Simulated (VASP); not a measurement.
A run of VASP 6.6.1 is set up as follows.

The input INCAR:

```
PREC = Accurate
ENCUT = 520
EDIFF = 1E-6
ISMEAR = -1
SIGMA = 0.05
LREAL = F
LASPH = T
NELM = 100
ALGO = Normal
ISIF = 2
LWAVE = F
LCHARG = F
ISPIN = 2
MAGMOM = 1 1 1 1 1 0 0
LORBIT = 11
LMAXMIX = 4
GGA = PE
IVDW = 13
```

File KPOINTS:

```
regular mesh
0
Gamma
  12 12 1
```

The input POSCAR:

```
Ni5C2
1.0
    2.4920000000      0.0000000000      0.0000000000
   -1.2460000000      2.1581353062      0.0000000000
    0.0000000000      0.0000000000     23.4860000000
Ni C
5 2
Direct
    0.0000000000      0.0000000000      0.2767606234
    0.3333333333      0.6666666667      0.3633654092
    0.6666666667      0.3333333333      0.4499701950
    0.0000000000      0.0000000000      0.5365749808
    0.3333333333      0.6666666667      0.6231797667
    0.3333333333      0.6666666667      0.7232393766
    0.6666666667      0.3333333333      0.7232393766
```

Potentials or basis: VASP PAW PBE potentials, release 64 (Ni, C).

The run is started by

```bash
$ cat potpaw_PBE.64/Ni/POTCAR potpaw_PBE.64/C/POTCAR > POTCAR
$ mpirun -np 1 vasp_std > vasp.out
```

Q: Estimate the dispersion energy per atom.

A: -0.335 eV.

Q: Predict the largest force.

A: 0.246 eV/Å.

Q: Predict the band gap on the k mesh.

A: None (metal or under the smearing width).

Forces in eV/Å, atoms in the order of the input:
```
Ni   0.000  0.000  0.246
Ni   0.000  0.000 -0.012
Ni   0.000  0.000  0.018
Ni   0.000  0.000  0.020
Ni   0.000  0.000 -0.236
C    0.000  0.000 -0.002
C    0.000  0.000 -0.035
```

The PBE+D4 single point behind this (7 atoms in its input) took 8.4 min (wall time) on one MPI rank of Intel Xeon Platinum 8488C (Sapphire Rapids). The host was shared, so the time is rough.
